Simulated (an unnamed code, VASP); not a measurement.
# Cross-check of HfO2 between VASP and the unnamed code, part 2 of 3

Wanted: the spread between two codes on one cell, functional and k mesh. The cell is taken from a series of runs on this material, whose earlier steps may have relaxed, scaled, displaced or heated it; both programs get it as it stands.

VASP 6.6.1 and the unnamed code.

So far: Set-up; the unnamed code: zone-centre phonons, PBE, pair 1.

## (3) VASP: zone-centre phonons, PBE, pair 1

Level of this step: PBE; plane waves and PAW (Hf_pv, O) (VASP).

The same cell, functional and mesh now go to VASP, with its own data sets.

Lines of VASP's logs that name or quote its potential files are left out.

Contents of INCAR:

```
SYSTEM = HfO2
PREC = Accurate
ENCUT = 600
EDIFF = 1E-08
NELM = 120
ISMEAR = 0
SIGMA = 0.01
LREAL = .FALSE.
ALGO = Normal
GGA = PE
NBANDS = 17
LASPH = .TRUE.
LORBIT = 11
LWAVE = .FALSE.
LCHARG = .FALSE.
ISIF = 2
IBRION = 8
GGA_COMPAT = .FALSE.
EFERMI = MIDGAP
NELMDL = -8
KPAR = 2
```

Contents of POSCAR:

```
HfO2
1.0
    3.0869636377      0.0000000000      0.0000000000
   -1.5434818188      2.6733889308      0.0000000000
    0.0000000000      0.0000000000     28.7000000000
Hf O
1 2
Direct
    0.3333333333      0.6666666667      0.3484320557
    0.6666666666      0.3333333334      0.3892067657
    0.6666666666      0.3333333334      0.3076573458
```

Contents of KPOINTS:

```
Automatic mesh
0
Gamma
12 12 1
0 0 0
```

The projector-augmented-wave data sets are Hf_pv and O (PBE family, release 64).

Started as:

```console
mpirun -np 2 vasp_std
```

Numbers of over 12 decimals in the logs are rounded to 6 here.

Output:

```text
[banner, memory and clock lines left out]
running    2 mpi-ranks, on    1 nodes
 distrk:  each k-point on    1 cores,    2 groups
 distr:  one band on    1 cores,    1 groups

 POSCAR found type information on POSCAR HfO
 POSCAR found :  2 types and       3 ions
 LDA part: xc-table for (Slater+PW92), standard interpolation
 POSCAR, INCAR and KPOINTS ok, starting setup
 FFT: planning ... GRIDC
 FFT: planning ... GRID_SOFT
 FFT: planning ... GRID
 WAVECAR not read
 entering main loop
       N       E                     dE             d eps       ncg     rms          rms(c)
DAV:   1     0.152543926964E+03    0.15254E+03   -0.11055E+04   806   0.108E+03
DAV:   2    -0.125586816750E+02   -0.16510E+03   -0.15748E+03   922   0.224E+02
DAV:   3    -0.332654367877E+02   -0.20707E+02   -0.20641E+02   792   0.830E+01
DAV:   4    -0.335886813105E+02   -0.32324E+00   -0.32195E+00   964   0.116E+01
DAV:   5    -0.335919529068E+02   -0.32716E-02   -0.32668E-02   898   0.111E+00
DAV:   6    -0.335920221556E+02   -0.69249E-04   -0.69208E-04   946   0.156E-01
DAV:   7    -0.335920245476E+02   -0.23920E-05   -0.23913E-05   923   0.274E-02
DAV:   8    -0.335920246459E+02   -0.98318E-07   -0.98269E-07   963   0.538E-03    0.512E+01
DAV:   9    -0.284165420751E+02    0.51755E+01   -0.25879E+01   721   0.350E+01    0.480E+01
DAV:  10    -0.281895354119E+02    0.22701E+00   -0.17821E+00   763   0.987E+00    0.315E+01
DAV:  11    -0.281574078158E+02    0.32128E-01   -0.31822E-01   790   0.485E+00    0.651E+00
DAV:  12    -0.281396398586E+02    0.17768E-01   -0.44484E-02   732   0.162E+00    0.167E+00
DAV:  13    -0.281394953334E+02    0.14453E-03   -0.34545E-03   939   0.428E-01    0.559E-01
DAV:  14    -0.281394978363E+02   -0.25029E-05   -0.83502E-05   858   0.713E-02    0.200E-01
[...]
DAV:  21    -0.281398812875E+02   -0.24960E-04   -0.11516E-06   830   0.301E-03    0.146E-03
DAV:  22    -0.281398878943E+02   -0.66068E-05   -0.13596E-07   929   0.105E-03    0.775E-04
DAV:  23    -0.281398940106E+02   -0.61162E-05   -0.25298E-07   851   0.121E-03    0.220E-04
DAV:  24    -0.281398953602E+02   -0.13497E-05   -0.12384E-08   802   0.357E-04    0.399E-04
DAV:  25    -0.281398966552E+02   -0.12950E-05   -0.23685E-08   759   0.397E-04    0.235E-04
DAV:  26    -0.281398968627E+02   -0.20750E-06   -0.16396E-09   786   0.151E-04    0.310E-05
DAV:  27    -0.281398969320E+02   -0.69277E-07    0.45472E-11   548   0.754E-05    0.158E-05
DAV:  28    -0.281398969390E+02   -0.69876E-08    0.33718E-10   531   0.242E-05
   1 F= -.28139897E+02 E0= -.28139897E+02  d E =0.000000E+00
 Linear response reoptimize wavefunctions to high precision
DAV:   1    -0.281398969547E+02   -0.15697E-07    0.29496E-10   619   0.423E-05
DAV:   2    -0.281398969547E+02    0.29104E-10    0.37583E-10   529   0.583E-06
 Linear response DOF=           4
 Linear response progress:
  Degree of freedom:   1/  4
       N       E                     dE             d eps       ncg     rms          rms(c)
RMM:   1    -0.215961097541E+00   -0.21596E+00    0.28322E+00  2950   0.103E+01
RMM:   2    -0.209389523900E+00    0.65716E-02   -0.29119E-02  3937   0.118E+00    0.108E+00
RMM:   3    -0.208706364695E+00    0.68316E-03   -0.94317E-04  4749   0.179E-01    0.617E-01
RMM:   4    -0.207922424285E+00    0.78394E-03   -0.21081E-04  5254   0.999E-02    0.185E-01
RMM:   5    -0.207704209264E+00    0.21822E-03   -0.12417E-04  5356   0.322E-02    0.234E-02
RMM:   6    -0.207711888253E+00   -0.76790E-05   -0.21991E-05  5220   0.115E-02    0.210E-02
RMM:   7    -0.207708678765E+00    0.32095E-05   -0.12579E-05  5789   0.305E-03    0.185E-02
RMM:   8    -0.207694994325E+00    0.13684E-04    0.30906E-07  5131   0.243E-03    0.100E-02
RMM:   9    -0.207698195382E+00   -0.32011E-05   -0.34597E-06  5222   0.929E-04    0.182E-03
RMM:  10    -0.207697892101E+00    0.30328E-06   -0.16265E-06  5797   0.318E-04    0.810E-04
RMM:  11    -0.207697755474E+00    0.13663E-06   -0.68996E-07  5395   0.138E-04    0.114E-04
RMM:  12    -0.207697850450E+00   -0.94977E-07   -0.39135E-07  5632   0.709E-05    0.139E-04
RMM:  13    -0.207697841391E+00    0.90589E-08   -0.15150E-07  5624   0.390E-05    0.793E-05
RMM:  14    -0.207697844019E+00   -0.26279E-08   -0.54828E-08  5252   0.287E-05    0.289E-05
 first order change of Fermi-energy  -0.68624E-04
 force on displaced ion       1 direction 1 : -13.767   0.001   0.000
 Linear response progress:
  Degree of freedom:   2/  4
       N       E                     dE             d eps       ncg     rms          rms(c)
RMM:   1    -0.317920098741E+00   -0.31792E+00    0.25168E+00   882   0.985E+00
RMM:   2    -0.308155255417E+00    0.97648E-02   -0.34847E-02  1001   0.130E+00    0.590E-01
RMM:   3    -0.305878290310E+00    0.22770E-02   -0.17653E-03  1177   0.236E-01    0.356E-01
RMM:   4    -0.304744993732E+00    0.11333E-02   -0.13738E-03  1237   0.242E-01    0.215E-01
RMM:   5    -0.304394489198E+00    0.35050E-03   -0.45271E-04  1308   0.892E-02    0.133E-01
RMM:   6    -0.304201801322E+00    0.19269E-03   -0.39937E-04  1221   0.128E-01    0.328E-02
RMM:   7    -0.304258662461E+00   -0.56861E-04   -0.28936E-05  1203   0.277E-02    0.248E-02
RMM:   8    -0.304289889899E+00   -0.31227E-04   -0.22388E-05  1225   0.138E-02    0.106E-02
RMM:   9    -0.304286984780E+00    0.29051E-05   -0.34547E-05  1243   0.593E-03    0.382E-03
RMM:  10    -0.304283873316E+00    0.31115E-05   -0.10841E-05  1240   0.922E-03    0.714E-03
RMM:  11    -0.304283356460E+00    0.51686E-06   -0.19190E-06  1241   0.328E-03    0.339E-03
RMM:  12    -0.304285198181E+00   -0.18417E-05   -0.60707E-05  1215   0.247E-03    0.224E-03
RMM:  13    -0.304284176181E+00    0.10220E-05   -0.28507E-05  1254   0.873E-04    0.152E-03
RMM:  14    -0.304284818267E+00   -0.64209E-06   -0.10183E-05  1253   0.102E-03    0.798E-04
RMM:  15    -0.304284004979E+00    0.81329E-06    0.50587E-06  1280   0.309E-04    0.480E-04
RMM:  16    -0.304284015912E+00   -0.10933E-07   -0.30224E-06  1243   0.317E-04    0.144E-04
RMM:  17    -0.304284278563E+00   -0.26265E-06   -0.47452E-06  1250   0.172E-04    0.985E-05
RMM:  18    -0.304284454102E+00   -0.17554E-06   -0.15553E-06  1293   0.837E-05    0.907E-05
RMM:  19    -0.304284610304E+00   -0.15620E-06   -0.87604E-07  1248   0.124E-04    0.240E-05
RMM:  20    -0.304284561476E+00    0.48828E-07    0.29970E-07  1280   0.578E-05    0.144E-05
RMM:  21    -0.304284601312E+00   -0.39836E-07   -0.40844E-07  1275   0.509E-05    0.122E-05
RMM:  22    -0.304284581685E+00    0.19627E-07   -0.11007E-07  1255   0.302E-05    0.748E-07
RMM:  23    -0.304284581035E+00    0.64996E-09   -0.21312E-07  1198   0.287E-05    0.309E-06
RMM:  24    -0.304284571942E+00    0.90926E-08   -0.65103E-08  1193   0.262E-05    0.163E-06
 first order change of Fermi-energy   0.19483E-03
 force on displaced ion       1 direction 3 :   0.000  -0.000 -29.711
 Linear response progress:
  Degree of freedom:   3/  4
       N       E                     dE             d eps       ncg     rms          rms(c)
RMM:   1    -0.360280690907E+00   -0.36028E+00    0.30519E-01  5821   0.384E+00
RMM:   2    -0.357332402078E+00    0.29483E-02   -0.84656E-03  3842   0.630E-01    0.625E-01
RMM:   3    -0.358670618032E+00   -0.13382E-02   -0.73379E-04  3834   0.181E-01    0.374E-01
RMM:   4    -0.361098292089E+00   -0.24277E-02   -0.69791E-04  3801   0.184E-01    0.306E-02
RMM:   5    -0.360776634512E+00    0.32166E-03   -0.40464E-05  4213   0.361E-02    0.210E-02
RMM:   6    -0.360656078950E+00    0.12056E-03   -0.34860E-06  4252   0.131E-02    0.107E-02
RMM:   7    -0.360661270236E+00   -0.51913E-05   -0.40575E-07  4503   0.363E-03    0.675E-03
RMM:   8    -0.360660862487E+00    0.40775E-06    0.84183E-08  4792   0.100E-03    0.442E-03
RMM:   9    -0.360663594237E+00   -0.27318E-05    0.25329E-07  4653   0.615E-04    0.183E-03
RMM:  10    -0.360664360735E+00   -0.76650E-06    0.13864E-07  4735   0.439E-04    0.444E-04
RMM:  11    -0.360663804534E+00    0.55620E-06    0.26931E-07  4632   0.116E-04    0.700E-05
RMM:  12    -0.360663837845E+00   -0.33310E-07   -0.25099E-08  4957   0.495E-05    0.554E-05
RMM:  13    -0.360663917019E+00   -0.79174E-07   -0.18399E-09  4856   0.347E-05    0.961E-06
RMM:  14    -0.360663912034E+00    0.49851E-08    0.14376E-08  4738   0.307E-05    0.787E-06
 first order change of Fermi-energy  -0.82379E-04
 force on displaced ion       2 direction 1 :  -2.719   0.004   0.003
 Linear response progress:
  Degree of freedom:   4/  4
       N       E                     dE             d eps       ncg     rms          rms(c)
RMM:   1    -0.409192272807E+00   -0.40919E+00    0.27341E-01  1417   0.375E+00
RMM:   2    -0.401063488392E+00    0.81288E-02   -0.84231E-03   962   0.618E-01    0.684E-01
RMM:   3    -0.401592190790E+00   -0.52870E-03   -0.14384E-03  1026   0.222E-01    0.486E-01
RMM:   4    -0.403357835992E+00   -0.17656E-02   -0.25087E-03  1100   0.280E-01    0.132E-01
RMM:   5    -0.402879366632E+00    0.47847E-03   -0.37316E-04   999   0.115E-01    0.399E-02
RMM:   6    -0.402656971159E+00    0.22240E-03   -0.21446E-05  1092   0.266E-02    0.242E-02
RMM:   7    -0.402517492608E+00    0.13948E-03   -0.35631E-06  1103   0.144E-02    0.926E-03
RMM:   8    -0.402494205440E+00    0.23287E-04   -0.13314E-06  1073   0.409E-03    0.399E-03
RMM:   9    -0.402463114298E+00    0.31091E-04   -0.10697E-06  1120   0.318E-03    0.118E-03
RMM:  10    -0.402436602710E+00    0.26512E-04   -0.28349E-06  1156   0.466E-03    0.228E-03
RMM:  11    -0.402423297147E+00    0.13306E-04   -0.62093E-07  1166   0.186E-03    0.624E-04
RMM:  12    -0.402415572128E+00    0.77250E-05   -0.53041E-07  1195   0.118E-03    0.166E-04
RMM:  13    -0.402413356830E+00    0.22153E-05   -0.84214E-07  1219   0.982E-04    0.408E-04
RMM:  14    -0.402412250829E+00    0.11060E-05   -0.40475E-07  1215   0.389E-04    0.517E-05
RMM:  15    -0.402411347685E+00    0.90314E-06   -0.13192E-06  1220   0.241E-04    0.634E-05
RMM:  16    -0.402410950187E+00    0.39750E-06   -0.89925E-07  1227   0.153E-04    0.676E-05
RMM:  17    -0.402410715419E+00    0.23477E-06   -0.37334E-07  1214   0.142E-04    0.822E-06
RMM:  18    -0.402410641789E+00    0.73630E-07   -0.27202E-07  1170   0.821E-05    0.178E-05
RMM:  19    -0.402410605676E+00    0.36113E-07   -0.10073E-07  1193   0.761E-05    0.257E-06
RMM:  20    -0.402410587112E+00    0.18564E-07   -0.33256E-08  1178   0.423E-05    0.227E-06
RMM:  21    -0.402410575289E+00    0.11822E-07    0.13771E-07  1162   0.453E-05    0.969E-07
RMM:  22    -0.402410571291E+00    0.39987E-08   -0.35069E-08  1169   0.353E-05    0.664E-07
 first order change of Fermi-energy  -0.24071E+01
 force on displaced ion       2 direction 3 :   0.000  -0.000 -21.135
 Linear response finished
```

From OUTCAR (step 3):

```text
ion  position               nearest neighbor table
   1  0.333  0.667  0.348-   3 2.13   3 2.13   3 2.13   2 2.13   2 2.13   2 2.13
   2  0.667  0.333  0.389-   1 2.13   1 2.13   1 2.13
   3  0.667  0.333  0.308-   1 2.13   1 2.13   1 2.13

  LATTYP: Found a hexagonal cell.
 ALAT       =     3.0869636377
 C/A-ratio  =     9.2971616670

 Subroutine GETGRP returns: Found 12 space group operations
 (whereof  6 operations were pure point group operations)

The static configuration has the point symmetry C_3v.
 The point group associated with its full space group is D_3h.

 Found     19 irreducible k-points:

   k-points           NKPTS =     19   k-points in BZ     NKDIM =     19   number of bands    NBANDS=     17

   dimension x,y,z NGX =    28 NGY =   28 NGZ =  240
   dimension x,y,z NGXF=    56 NGYF=   56 NGZF=  480

   ENCUT  =  600.0 eV  44.10 Ry    6.64 a.u.   6.17  6.17 57.32*2*pi/ulx,y,z

   NELECT =      22.0000    total number of electrons

 k-points in reciprocal lattice and weights: Automatic mesh
   0.00000000  0.00000000  0.00000000       0.007
   0.08333333  0.00000000  0.00000000       0.042
   0.16666667  0.00000000  0.00000000       0.042
   0.25000000  0.00000000  0.00000000       0.042
   0.33333333  0.00000000  0.00000000       0.042
   0.41666667 -0.00000000  0.00000000       0.042
   0.50000000  0.00000000  0.00000000       0.021
   0.08333333  0.08333333  0.00000000       0.042
   0.16666667  0.08333333  0.00000000       0.083
[...]
0.33333333  0.25000000  0.00000000       0.083
   0.33333333  0.33333333  0.00000000       0.014

 average (electrostatic) potential at core
       1 -47.9873       2 -80.3182       3 -80.3182

  Total        0.7492949      0.7492949     -0.4598303      0.0000000     -0.0000000     -0.0000000
  in kB        5.0685973      5.0685973     -3.1105172      0.0000000     -0.0000000     -0.0000000
  external PRESSURE =       2.3422258 kB  Pullay stress =       0.0000000 kB

  energy-cutoff  :      600.00
  volume of cell :      236.85
      direct lattice vectors                 reciprocal lattice vectors
     3.086963638  0.000000000  0.000000000     0.323942915  0.187028529  0.000000000
    -1.543481819  2.673388931  0.000000000     0.000000000  0.374057059  0.000000000
     0.000000000  0.000000000 28.700000000     0.000000000  0.000000000  0.034843206

 POSITION                                       TOTAL-FORCE (eV/Angst)
 -----------------------------------------------------------------------------------
     -0.00000      1.78226     10.00000         0.000000      0.000000     -0.000000
      1.54348      0.89113     11.17023        -0.000000     -0.000000     -0.160609
      1.54348      0.89113      8.82977         0.000000      0.000000      0.160609
 -----------------------------------------------------------------------------------
    total drift:                                0.000001     -0.000000     -0.000131

 Eigenvectors and eigenvalues of the dynamical matrix
 ----------------------------------------------------

   1 f  =   20.463114 THz   128.573539 2PiTHz  682.576018 cm-1    84.628602 meV
             X         Y         Z           dx          dy          dz
     -0.000000  1.782259 10.000000     0.000000   -0.000000   -0.000000
      1.543482  0.891130 11.170234    -0.000000    0.000000   -0.707107
      1.543482  0.891130  8.829766    -0.000000    0.000000    0.707107

   2 f  =   16.359151 THz   102.787577 2PiTHz  545.682539 cm-1    67.655982 meV
             X         Y         Z           dx          dy          dz
     -0.000000  1.782259 10.000000     0.000000   -0.000000    0.389888
      1.543482  0.891130 11.170234    -0.000000    0.000000   -0.651148
      1.543482  0.891130  8.829766    -0.000000    0.000000   -0.651148

   3 f  =   11.129670 THz    69.929777 2PiTHz  371.245820 cm-1    46.028595 meV
             X         Y         Z           dx          dy          dz
     -0.000000  1.782259 10.000000     0.294407    0.255952    0.000000
      1.543482  0.891130 11.170234    -0.491353   -0.427175   -0.000000
      1.543482  0.891130  8.829766    -0.491353   -0.427175    0.000000

   4 f  =   11.129670 THz    69.929777 2PiTHz  371.245820 cm-1    46.028595 meV
             X         Y         Z           dx          dy          dz
     -0.000000  1.782259 10.000000    -0.255952    0.294407   -0.000000
      1.543482  0.891130 11.170234     0.427175   -0.491353   -0.000000
      1.543482  0.891130  8.829766     0.427175   -0.491353   -0.000000

   5 f/i=    0.000313 THz     0.001968 2PiTHz    0.010448 cm-1     0.001295 meV
             X         Y         Z           dx          dy          dz
     -0.000000  1.782259 10.000000    -0.000000   -0.000000    0.920862
      1.543482  0.891130 11.170234    -0.000000   -0.000000    0.275692
      1.543482  0.891130  8.829766    -0.000000   -0.000000    0.275692

   6 f/i=    0.002489 THz     0.015640 2PiTHz    0.083028 cm-1     0.010294 meV
             X         Y         Z           dx          dy          dz
     -0.000000  1.782259 10.000000    -0.392052    0.833132   -0.000000
      1.543482  0.891130 11.170234    -0.117454    0.249596   -0.000000
      1.543482  0.891130  8.829766    -0.117454    0.249596   -0.000000

   7 f/i=    0.002489 THz     0.015640 2PiTHz    0.083028 cm-1     0.010294 meV
             X         Y         Z           dx          dy          dz
     -0.000000  1.782259 10.000000     0.833132    0.392052    0.000000
      1.543482  0.891130 11.170234     0.249596    0.117454    0.000000
      1.543482  0.891130  8.829766     0.249596    0.117454    0.000000

   8 f/i=    4.686314 THz    29.444980 2PiTHz  156.318614 cm-1    19.381029 meV
             X         Y         Z           dx          dy          dz
     -0.000000  1.782259 10.000000     0.000000   -0.000000    0.000000
      1.543482  0.891130 11.170234    -0.463908    0.533657    0.000000
      1.543482  0.891130  8.829766     0.463908   -0.533657    0.000000

   9 f/i=    4.686314 THz    29.444980 2PiTHz  156.318614 cm-1    19.381029 meV
             X         Y         Z           dx          dy          dz
     -0.000000  1.782259 10.000000     0.000000    0.000000   -0.000000
      1.543482  0.891130 11.170234     0.533657    0.463908   -0.000000
      1.543482  0.891130  8.829766    -0.533657   -0.463908   -0.000000

 ELASTIC MODULI CONTR FROM IONIC RELAXATION (kBar)
 Direction    XX          YY          ZZ          XY          YZ          ZX
 --------------------------------------------------------------------------------
 XX         -26.5630    -20.5801   -110.0209     -0.0000      0.0000      0.0000
 YY         -20.5801    -26.5630   -110.0209     -0.0000     -0.0000      0.0000
 ZZ        -110.0209   -110.0209   -513.5259     -0.0000     -0.0000      0.0000
 XY          -0.0000     -0.0000     -0.0000     -2.9914      0.0000      0.0000
 YZ           0.0000     -0.0000     -0.0000      0.0000      0.0000      0.0000
 ZX           0.0000      0.0000      0.0000      0.0000     -0.0000     -0.0000
 --------------------------------------------------------------------------------
```

Harder data sets than Hf_pv exist (the GW ones), and pressures, volumes and forces can shift noticeably with them.

## (4) Comparison

Known differences besides the potentials themselves: fixed occupations in the unnamed code, narrow Gaussian smearing in VASP; the unnamed code cuts the interaction across the vacuum, VASP repeats the sheet without a dipole correction; the data sets hold 38 valence electrons in the unnamed code (on its PAW soft_1 files) and 22 in VASP; the cutoff is 420 eV in the unnamed code and 600 eV in VASP. Total energies have different zeros and are not compared.

The two programs side by side:

```csv
quantity,unnamed code,VASP,difference
"optical mode 1 to 2 (imaginary, printed as negative) (cm⁻¹)",-148.8,-156.3,+7.5
optical mode 3 to 4 (cm⁻¹),376.2,371.2,+1.33 %
optical mode 5 (cm⁻¹),552.5,545.7,+1.26 %
optical mode 6 (cm⁻¹),684.0,682.6,+0.21 %
```

Modes are paired by rising frequency, not by their patterns, so a pair may set unlike modes beside each other; they are those without the splitting of longitudinal modes. Where the cell holds vacuum, a pressure given here is an average over it and none of the material.

(Part 2 of 3 ends here.)

[Lines on the potential files, build, host, timing and source positions are cut from VASP's logs without a mark.]

[Logs are printed without paths, hosts, clocks, repeated set-up lines and the standing remarks that a program may print on its own settings, such as how far it seeks lower states.]

[Hosts, paths, dates, database ids (printed as entryN), source tags and the programs' standing remarks are cut or masked in the printed files.]

[VASP runs that did not converge can be left out without a line of their own.]
